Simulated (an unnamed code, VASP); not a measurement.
# SnSe2: VASP beside the unnamed code

Wanted: the spread between two codes on one cell, functional and k mesh. The cell is taken from a series of runs on this material, whose earlier steps may have relaxed, scaled, displaced or heated it; both programs get it as it stands.

Method: plane waves, with VASP 6.6.1 beside it; PBE, in the unnamed code.

## 1. Set-up

The cell holds 3 atoms: 1 Sn and 2 Se. Its edges and angles: a = 3.907 Å, b = 3.878 Å, c = 29.927 Å, α = 90.0°, β = 90.0°, γ = 120.2°. Vacuum lies along c.

Structure file:

```
Sn Se
1.0
     3.90701    0.00000    0.00000
    -1.95351    3.35007    0.00000
     0.00000    0.00000   29.92720
Sn Se
1 2
Direct
  0.00000 0.00000 0.33414
  0.33347 0.66694 0.38723
  0.66653 0.33306 0.28106
```

## 2. VASP: zone-centre phonons, PBE, pair 1

Second derivatives magnify differences that forces hide, and they need a tight electronic threshold.

Lines of VASP's logs that name or quote its potential files are left out.

File INCAR:

```
SYSTEM = SnSe2
PREC = Accurate
ENCUT = 500
EDIFF = 1E-08
NELM = 120
ISMEAR = 0
SIGMA = 0.01
LREAL = .FALSE.
ALGO = Normal
GGA = PE
NBANDS = 19
LORBIT = 11
LWAVE = .FALSE.
LCHARG = .FALSE.
ISIF = 2
IBRION = 8
LASPH = .TRUE.
GGA_COMPAT = .FALSE.
EFERMI = MIDGAP
NELMDL = -8
KPAR = 2
```

File POSCAR:

```
SnSe2
1.0
    3.9070112577      0.0000000000      0.0000000000
   -1.9535056288      3.3500702990      0.0000000000
    0.0000000000      0.0000000000     29.9272000000
Sn Se
1 2
Direct
    0.0000000000      0.0000000000      0.3341441899
    0.3334724802      0.6669449604      0.3872322483
    0.6665275198      0.3330550396      0.2810561315
```

File KPOINTS:

```
Automatic mesh
0
Gamma
9 9 1
0 0 0
```

The projector-augmented-wave data sets are Sn_d and Se (PBE family, release 64).

Launch:

```
$ mpirun -np 2 vasp_std
```

Numbers of over 12 decimals in the logs are rounded to 6 here.

What it wrote:

```text
[banner, memory and clock lines left out]
running    2 mpi-ranks, on    1 nodes
 distrk:  each k-point on    1 cores,    2 groups
 distr:  one band on    1 cores,    1 groups

 POSCAR found type information on POSCAR SnSe
 POSCAR found :  2 types and       3 ions
 LDA part: xc-table for (Slater+PW92), standard interpolation
 POSCAR, INCAR and KPOINTS ok, starting setup
 FFT: planning ... GRIDC
 FFT: planning ... GRID_SOFT
 FFT: planning ... GRID
 WAVECAR not read
 entering main loop
       N       E                     dE             d eps       ncg     rms          rms(c)
DAV:   1     0.175486666987E+03    0.17549E+03   -0.10124E+04  1150   0.979E+02
DAV:   2     0.933237321428E+01   -0.16615E+03   -0.16217E+03  1263   0.213E+02
DAV:   3    -0.115580564902E+02   -0.20890E+02   -0.20823E+02  1207   0.867E+01
DAV:   4    -0.121314660408E+02   -0.57341E+00   -0.57256E+00  1269   0.178E+01
DAV:   5    -0.121430142708E+02   -0.11548E-01   -0.11548E-01  1332   0.267E+00
DAV:   6    -0.121434673417E+02   -0.45307E-03   -0.45307E-03  1385   0.453E-01
DAV:   7    -0.121434775080E+02   -0.10166E-04   -0.10166E-04  1373   0.539E-02
DAV:   8    -0.121434776464E+02   -0.13843E-06   -0.13825E-06  1402   0.681E-03    0.463E+00
DAV:   9    -0.118780016584E+02    0.26548E+00   -0.61063E-01  1443   0.782E+00    0.301E+00
DAV:  10    -0.118641735581E+02    0.13828E-01   -0.22306E-01  1077   0.305E+00    0.528E-01
DAV:  11    -0.118605262847E+02    0.36473E-02   -0.25045E-02  1195   0.156E+00    0.281E-01
DAV:  12    -0.118608970147E+02   -0.37073E-03   -0.24197E-03  1114   0.322E-01    0.605E-02
DAV:  13    -0.118609046231E+02   -0.76085E-05   -0.13727E-04  1401   0.110E-01    0.309E-02
DAV:  14    -0.118609290019E+02   -0.24379E-04   -0.85378E-05  1154   0.478E-02    0.914E-03
[...]
DAV:  21    -0.118611244431E+02   -0.24041E-05   -0.30058E-08  1074   0.127E-03    0.202E-04
DAV:  22    -0.118611262229E+02   -0.17798E-05   -0.51724E-08  1011   0.599E-04    0.294E-04
DAV:  23    -0.118611269450E+02   -0.72210E-06   -0.47297E-09  1021   0.264E-04    0.182E-04
DAV:  24    -0.118611275253E+02   -0.58022E-06   -0.52998E-09  1003   0.216E-04    0.926E-05
DAV:  25    -0.118611277413E+02   -0.21604E-06   -0.36732E-10  1037   0.125E-04    0.707E-05
DAV:  26    -0.118611277980E+02   -0.56708E-07    0.15260E-09  1060   0.593E-05    0.291E-05
DAV:  27    -0.118611278155E+02   -0.17526E-07    0.17909E-09   942   0.341E-05    0.147E-05
DAV:  28    -0.118611278174E+02   -0.19072E-08    0.18473E-09   870   0.227E-05
   1 F= -.11861128E+02 E0= -.11861128E+02  d E =0.000000E+00
 Linear response reoptimize wavefunctions to high precision
DAV:   1    -0.118611278207E+02   -0.32569E-08    0.18601E-09   945   0.153E-05
DAV:   2    -0.118611278206E+02    0.80036E-10    0.18764E-09   742   0.632E-06
DAV:   3    -0.118611278206E+02   -0.27285E-10    0.18610E-09   658   0.376E-06
 Linear response DOF=           6
 Linear response progress:
  Degree of freedom:   1/  6
       N       E                     dE             d eps       ncg     rms          rms(c)
RMM:   1    -0.209020975147E+00   -0.20902E+00    0.71837E-01  1143   0.129E+01
RMM:   2    -0.214218554279E+00   -0.51976E-02   -0.14153E-02  1707   0.881E-01    0.736E-02
RMM:   3    -0.214085462317E+00    0.13309E-03   -0.12427E-03  1837   0.240E-01    0.388E-02
RMM:   4    -0.213835362461E+00    0.25010E-03   -0.12581E-04  1893   0.802E-02    0.199E-02
RMM:   5    -0.213699166435E+00    0.13620E-03   -0.23275E-05  1823   0.346E-02    0.524E-03
RMM:   6    -0.213694681909E+00    0.44845E-05   -0.28527E-06  2037   0.130E-02    0.236E-03
RMM:   7    -0.213703774282E+00   -0.90924E-05   -0.42861E-07  1961   0.495E-03    0.485E-04
RMM:   8    -0.213703237181E+00    0.53710E-06    0.35118E-08  2044   0.197E-03    0.266E-04
RMM:   9    -0.213704870676E+00   -0.16335E-05    0.31089E-08  1969   0.874E-04    0.190E-05
RMM:  10    -0.213705059534E+00   -0.18886E-06   -0.11989E-07  2155   0.398E-04    0.203E-05
RMM:  11    -0.213705154023E+00   -0.94490E-07   -0.45119E-08  2079   0.190E-04    0.130E-05
RMM:  12    -0.213705199525E+00   -0.45501E-07   -0.25178E-08  2077   0.103E-04    0.290E-06
RMM:  13    -0.213705189170E+00    0.10354E-07   -0.21167E-08  2091   0.577E-05    0.195E-06
RMM:  14    -0.213705180677E+00    0.84933E-08   -0.30965E-08  2051   0.364E-05    0.967E-07
 first order change of Fermi-energy   0.11110E-03
 force on displaced ion       1 direction 1 :  -4.531   0.000   0.000
 Linear response progress:
  Degree of freedom:   2/  6
       N       E                     dE             d eps       ncg     rms          rms(c)
RMM:   1    -0.208887716841E+00   -0.20889E+00    0.72492E-01  1145   0.129E+01
RMM:   2    -0.214084290392E+00   -0.51966E-02   -0.14282E-02  1701   0.886E-01    0.736E-02
RMM:   3    -0.213953907173E+00    0.13038E-03   -0.12565E-03  1862   0.241E-01    0.390E-02
RMM:   4    -0.213703090479E+00    0.25082E-03   -0.12448E-04  1909   0.797E-02    0.200E-02
RMM:   5    -0.213567656629E+00    0.13543E-03   -0.23076E-05  1842   0.342E-02    0.529E-03
RMM:   6    -0.213562473827E+00    0.51828E-05   -0.29354E-06  2081   0.131E-02    0.244E-03
RMM:   7    -0.213571291356E+00   -0.88175E-05   -0.53714E-07  1990   0.497E-03    0.436E-04
RMM:   8    -0.213571629982E+00   -0.33863E-06   -0.20699E-09  2105   0.196E-03    0.123E-04
[...]
RMM:   4    -0.238187447810E+00    0.54075E-03   -0.26412E-04  1878   0.103E-01    0.394E-02
RMM:   5    -0.237658087910E+00    0.52936E-03   -0.19688E-04  1865   0.784E-02    0.115E-02
RMM:   6    -0.237613281310E+00    0.44807E-04   -0.41591E-05  2008   0.298E-02    0.614E-03
RMM:   7    -0.237684552817E+00   -0.71272E-04   -0.17753E-05  1909   0.127E-02    0.164E-03
RMM:   8    -0.237670223844E+00    0.14329E-04   -0.51802E-06  1919   0.556E-03    0.109E-03
RMM:   9    -0.237681952412E+00   -0.11729E-04   -0.25184E-06  1955   0.247E-03    0.168E-04
RMM:  10    -0.237682570671E+00   -0.61826E-06   -0.17146E-06  2044   0.101E-03    0.121E-04
RMM:  11    -0.237685401667E+00   -0.28310E-05   -0.16485E-06  1895   0.930E-04    0.159E-04
RMM:  12    -0.237685026239E+00    0.37543E-06   -0.13430E-06  2018   0.345E-04    0.155E-04
RMM:  13    -0.237683386272E+00    0.16400E-05   -0.87585E-07  1900   0.331E-04    0.408E-05
RMM:  14    -0.237683176217E+00    0.21005E-06   -0.92805E-07  2020   0.123E-04    0.185E-05
RMM:  15    -0.237682954531E+00    0.22169E-06   -0.26082E-07  1940   0.831E-05    0.153E-05
RMM:  16    -0.237682934094E+00    0.20438E-07   -0.39839E-07  2042   0.469E-05    0.957E-06
RMM:  17    -0.237683102207E+00   -0.16811E-06   -0.33466E-07  1920   0.457E-05    0.559E-06
RMM:  18    -0.237683073109E+00    0.29099E-07   -0.24633E-07  1980   0.217E-05    0.361E-06
RMM:  19    -0.237683071572E+00    0.15367E-08   -0.17107E-07  1932   0.219E-05    0.235E-06
RMM:  20    -0.237683048056E+00    0.23516E-07   -0.13980E-07  1907   0.149E-05    0.178E-06
RMM:  21    -0.237683035898E+00    0.12158E-07   -0.57276E-08  1767   0.144E-05    0.443E-07
RMM:  22    -0.237683035523E+00    0.37462E-09   -0.11208E-07  1599   0.127E-05    0.711E-07
RMM:  23    -0.237683047846E+00   -0.12323E-07   -0.15507E-07  1523   0.123E-05    0.216E-07
RMM:  24    -0.237683045773E+00    0.20731E-08   -0.13489E-07  1208   0.117E-05    0.974E-08
 first order change of Fermi-energy   0.11990E-02
 force on displaced ion       1 direction 3 :  -0.000  -0.199 -15.071
 Linear response progress:
  Degree of freedom:   4/  6
       N       E                     dE             d eps       ncg     rms          rms(c)
RMM:   1    -0.792535089219E-01   -0.79254E-01    0.67648E-02  3604   0.139E+00
RMM:   2    -0.789674345173E-01    0.28607E-03   -0.23873E-03  2643   0.259E-01    0.856E-02
RMM:   3    -0.791738599829E-01   -0.20643E-03   -0.18382E-04  2945   0.782E-02    0.455E-02
RMM:   4    -0.794766811310E-01   -0.30282E-03   -0.62272E-05  3024   0.467E-02    0.738E-03
RMM:   5    -0.794983169391E-01   -0.21636E-04   -0.52316E-06  3197   0.146E-02    0.352E-03
RMM:   6    -0.794910297653E-01    0.72872E-05   -0.47742E-07  3172   0.393E-03    0.125E-03
RMM:   7    -0.794960872802E-01   -0.50575E-05   -0.15902E-07  3195   0.148E-03    0.411E-04
RMM:   8    -0.794973987401E-01   -0.13115E-05   -0.14542E-07  3207   0.518E-04    0.737E-05
RMM:   9    -0.794973186924E-01    0.80048E-07   -0.19050E-07  3329   0.190E-04    0.181E-05
RMM:  10    -0.794972468284E-01    0.71864E-07   -0.19211E-08  3462   0.711E-05    0.706E-06
RMM:  11    -0.794972892480E-01   -0.42420E-07   -0.64321E-10  3228   0.328E-05    0.306E-06
RMM:  12    -0.794972920923E-01   -0.28443E-08   -0.88129E-09  3488   0.187E-05    0.102E-06
 first order change of Fermi-energy  -0.18062E-03
 force on displaced ion       2 direction 1 :  -2.684  -0.003   0.001
 Linear response progress:
  Degree of freedom:   5/  6
       N       E                     dE             d eps       ncg     rms          rms(c)
RMM:   1    -0.791648972189E-01   -0.79165E-01    0.66348E-02  2187   0.140E+00
RMM:   2    -0.787811457100E-01    0.38375E-03   -0.23783E-03  1619   0.260E-01    0.855E-02
RMM:   3    -0.789901166741E-01   -0.20897E-03   -0.17739E-04  1791   0.781E-02    0.456E-02
RMM:   4    -0.792973843310E-01   -0.30727E-03   -0.60428E-05  1837   0.470E-02    0.727E-03
RMM:   5    -0.793171369832E-01   -0.19753E-04   -0.51454E-06  1944   0.147E-02    0.355E-03
RMM:   6    -0.793102928244E-01    0.68442E-05   -0.44371E-07  1942   0.413E-03    0.121E-03
RMM:   7    -0.793159141668E-01   -0.56213E-05   -0.57678E-08  1954   0.152E-03    0.418E-04
RMM:   8    -0.793172585048E-01   -0.13443E-05   -0.20976E-08  1927   0.514E-04    0.716E-05
RMM:   9    -0.793172464635E-01    0.12041E-07   -0.24535E-08  2061   0.191E-04    0.267E-05
RMM:  10    -0.793171515524E-01    0.94911E-07   -0.10404E-08  2053   0.677E-05    0.744E-06
RMM:  11    -0.793171870357E-01   -0.35483E-07    0.18062E-09  2027   0.305E-05    0.388E-06
RMM:  12    -0.793172032355E-01   -0.16200E-07   -0.75172E-09  2061   0.193E-05    0.142E-06
RMM:  13    -0.793171988404E-01    0.43951E-08    0.22432E-08  1916   0.135E-05    0.905E-07
 first order change of Fermi-energy  -0.10072E+00
 force on displaced ion       2 direction 2 :  -0.000  -2.778  -0.066
 Linear response progress:
  Degree of freedom:   6/  6
       N       E                     dE             d eps       ncg     rms          rms(c)
RMM:   1    -0.114360657058E+00   -0.11436E+00    0.66132E-02  2182   0.146E+00
RMM:   2    -0.112681958419E+00    0.16787E-02   -0.22418E-03  1703   0.239E-01    0.912E-02
RMM:   3    -0.112469727917E+00    0.21223E-03   -0.27170E-04  1843   0.892E-02    0.421E-02
RMM:   4    -0.112417242586E+00    0.52485E-04   -0.58537E-05  1875   0.415E-02    0.229E-02
RMM:   5    -0.112409103937E+00    0.81386E-05   -0.29526E-05  1873   0.284E-02    0.802E-03
RMM:   6    -0.112403642326E+00    0.54616E-05   -0.22618E-06  1946   0.899E-03    0.344E-03
RMM:   7    -0.112402192529E+00    0.14498E-05   -0.64782E-07  1880   0.381E-03    0.599E-04
RMM:   8    -0.112404385213E+00   -0.21927E-05   -0.13320E-07  1831   0.149E-03    0.295E-04
RMM:   9    -0.112406736260E+00   -0.23510E-05   -0.15229E-07  1883   0.922E-04    0.188E-04
RMM:  10    -0.112407785810E+00   -0.10495E-05   -0.11956E-07  1894   0.510E-04    0.894E-05
RMM:  11    -0.112409435176E+00   -0.16494E-05   -0.14726E-07  1896   0.498E-04    0.630E-05
RMM:  12    -0.112410091899E+00   -0.65672E-06   -0.11029E-06  1925   0.292E-04    0.347E-05
RMM:  13    -0.112410090822E+00    0.10770E-08   -0.57335E-07  1941   0.118E-04    0.227E-05
RMM:  14    -0.112410067657E+00    0.23165E-07   -0.78243E-08  1929   0.930E-05    0.915E-06
RMM:  15    -0.112410069984E+00   -0.23272E-08   -0.14958E-08  1972   0.623E-05    0.697E-06
 first order change of Fermi-energy   0.29828E+00
 force on displaced ion       2 direction 3 :  -0.000  -0.071  -8.244
 Linear response finished
```

Hardware: 2 MPI ranks of Intel Xeon 6975P-C (Granite Rapids), shared host.

Parts of OUTCAR (step 2):

```text
ion  position               nearest neighbor table
   1  0.000  0.000  0.334-   2 2.74   3 2.74   3 2.75   2 2.75   3 2.75   2 2.75
   2  0.333  0.667  0.387-   1 2.74   1 2.75   1 2.75
   3  0.667  0.333  0.281-   1 2.74   1 2.75   1 2.75

  LATTYP: Found a base centered orthorhombic cell.
 ALAT       =     3.9070112577
 B/A-ratio  =     1.7149017896
 C/A-ratio  =     7.6598704294

 Subroutine GETGRP returns: Found  4 space group operations
 (whereof  2 operations were pure point group operations)

The static configuration has the point symmetry C_1h.
 The point group associated with its full space group is C_2h.

 Found     25 irreducible k-points:

   k-points           NKPTS =     25   k-points in BZ     NKDIM =     25   number of bands    NBANDS=     19

   dimension x,y,z NGX =    28 NGY =   28 NGZ =  224
   dimension x,y,z NGXF=    56 NGYF=   56 NGZF=  448

   ENCUT  =  500.0 eV  36.75 Ry    6.06 a.u.   7.12  7.07 54.56*2*pi/ulx,y,z

   NELECT =      26.0000    total number of electrons

 k-points in reciprocal lattice and weights: Automatic mesh
   0.00000000  0.00000000  0.00000000       0.012
   0.11111111  0.00000000  0.00000000       0.049
   0.22222222  0.00000000  0.00000000       0.049
   0.33333333  0.00000000  0.00000000       0.049
   0.44444444  0.00000000  0.00000000       0.049
   0.00000000  0.11111111  0.00000000       0.025
   0.11111111  0.11111111  0.00000000       0.049
   0.22222222  0.11111111  0.00000000       0.049
   0.33333333  0.11111111  0.00000000       0.049
[...]
0.00000000  0.44444444  0.00000000       0.025
   0.11111111  0.44444444  0.00000000       0.025

 average (electrostatic) potential at core
       1-110.8057       2 -61.4314       3 -61.4315

  Total       -0.4374659     -0.0906228      0.0308395     -0.0000000      0.0004899      0.0000000
  in kB       -1.7893286     -0.3706664      0.1261400     -0.0000000      0.0020039      0.0000000
  external PRESSURE =      -0.6779516 kB  Pullay stress =       0.0000000 kB

  energy-cutoff  :      500.00
  volume of cell :      391.71
      direct lattice vectors                 reciprocal lattice vectors
     3.907011258  0.000000000  0.000000000     0.255950120  0.149250599  0.000000000
    -1.953505629  3.350070299  0.000000000     0.000000000  0.298501199  0.000000000
     0.000000000  0.000000000 29.927200000     0.000000000  0.000000000  0.033414419

 POSITION                                       TOTAL-FORCE (eV/Angst)
 -----------------------------------------------------------------------------------
      0.00000      0.00000     10.00000         0.000000      0.000000      0.000000
      0.00000      2.23431     11.58878         0.000000      0.000144      0.013458
      1.95351      1.11576      8.41122        -0.000000     -0.000144     -0.013458
 -----------------------------------------------------------------------------------
    total drift:                               -0.000000     -0.000000      0.000070

 Eigenvectors and eigenvalues of the dynamical matrix
 ----------------------------------------------------

   1 f  =    7.379123 THz    46.364397 2PiTHz  246.141048 cm-1    30.517587 meV
             X         Y         Z           dx          dy          dz
      0.000000  0.000000 10.000000    -0.000000   -0.014626   -0.754816
      0.000000  2.234313 11.588777     0.000000    0.008855    0.463617
      1.953506  1.115758  8.411223     0.000000    0.008855    0.463617

   2 f  =    5.255804 THz    33.023192 2PiTHz  175.314758 cm-1    21.736250 meV
             X         Y         Z           dx          dy          dz
      0.000000  0.000000 10.000000     0.000000    0.000000   -0.000000
      0.000000  2.234313 11.588777     0.000000    0.004818    0.707090
      1.953506  1.115758  8.411223    -0.000000   -0.004818   -0.707090

   3 f  =    4.160643 THz    26.142088 2PiTHz  138.784097 cm-1    17.207027 meV
             X         Y         Z           dx          dy          dz
      0.000000  0.000000 10.000000     0.000000    0.757799   -0.014607
      0.000000  2.234313 11.588777    -0.000000   -0.461178    0.008871
      1.953506  1.115758  8.411223    -0.000000   -0.461178    0.008871

   4 f  =    4.035770 THz    25.357494 2PiTHz  134.618812 cm-1    16.690598 meV
             X         Y         Z           dx          dy          dz
      0.000000  0.000000 10.000000     0.756780   -0.000000    0.000000
      0.000000  2.234313 11.588777    -0.462214    0.000000   -0.000000
      1.953506  1.115758  8.411223    -0.462214    0.000000   -0.000000

   5 f  =    3.134130 THz    19.692320 2PiTHz  104.543327 cm-1    12.961715 meV
             X         Y         Z           dx          dy          dz
      0.000000  0.000000 10.000000    -0.000000    0.000000   -0.000000
      0.000000  2.234313 11.588777     0.000000    0.707090   -0.004818
      1.953506  1.115758  8.411223    -0.000000   -0.707090    0.004818

   6 f  =    3.107168 THz    19.522915 2PiTHz  103.643980 cm-1    12.850210 meV
             X         Y         Z           dx          dy          dz
      0.000000  0.000000 10.000000    -0.000000    0.000000   -0.000000
      0.000000  2.234313 11.588777    -0.707107    0.000000   -0.000000
      1.953506  1.115758  8.411223     0.707107   -0.000000    0.000000

   7 f/i=    0.006749 THz     0.042407 2PiTHz    0.225131 cm-1     0.027913 meV
             X         Y         Z           dx          dy          dz
      0.000000  0.000000 10.000000    -0.000000    0.041221    0.654466
      0.000000  2.234313 11.588777    -0.000000    0.033751    0.532775
      1.953506  1.115758  8.411223    -0.000000    0.033751    0.532775

   8 f/i=    0.007526 THz     0.047290 2PiTHz    0.251053 cm-1     0.031127 meV
             X         Y         Z           dx          dy          dz
      0.000000  0.000000 10.000000     0.653669   -0.000000    0.000000
      0.000000  2.234313 11.588777     0.535124   -0.000000    0.000000
      1.953506  1.115758  8.411223     0.535124   -0.000000    0.000000

   9 f/i=    0.015190 THz     0.095441 2PiTHz    0.506678 cm-1     0.062820 meV
             X         Y         Z           dx          dy          dz
      0.000000  0.000000 10.000000     0.000000    0.651021   -0.041395
      0.000000  2.234313 11.588777     0.000000    0.534881   -0.033644
      1.953506  1.115758  8.411223     0.000000    0.534881   -0.033644

 ELASTIC MODULI CONTR FROM IONIC RELAXATION (kBar)
 Direction    XX          YY          ZZ          XY          YZ          ZX
 --------------------------------------------------------------------------------
 XX         -29.3135    -28.9256    -72.7377     -0.0000      1.7791      0.0000
 YY         -28.9256    -29.6500    -72.5869     -0.0000     -5.2742     -0.0000
 ZZ         -72.7377    -72.5869   -181.0841     -0.0000     -0.7402     -0.0000
 XY          -0.0000     -0.0000     -0.0000     -0.1665     -0.0000     -3.5091
 YZ           1.7791     -5.2742     -0.7402     -0.0000    -44.7361     -0.0000
 ZX           0.0000     -0.0000     -0.0000     -3.5091     -0.0000    -73.9379
 --------------------------------------------------------------------------------
```

[end of part 1 of 2]

[Lines on the potential files, build, host, timing and source positions are cut from VASP's logs without a mark.]

[Logs are printed without paths, hosts, clocks, repeated set-up lines and the standing remarks that a program may print on its own settings, such as how far it seeks lower states.]

[Hosts, paths, dates, database ids (printed as entryN), source tags and the programs' standing remarks are cut or masked in the printed files.]

[VASP runs that did not converge can be left out without a line of their own.]
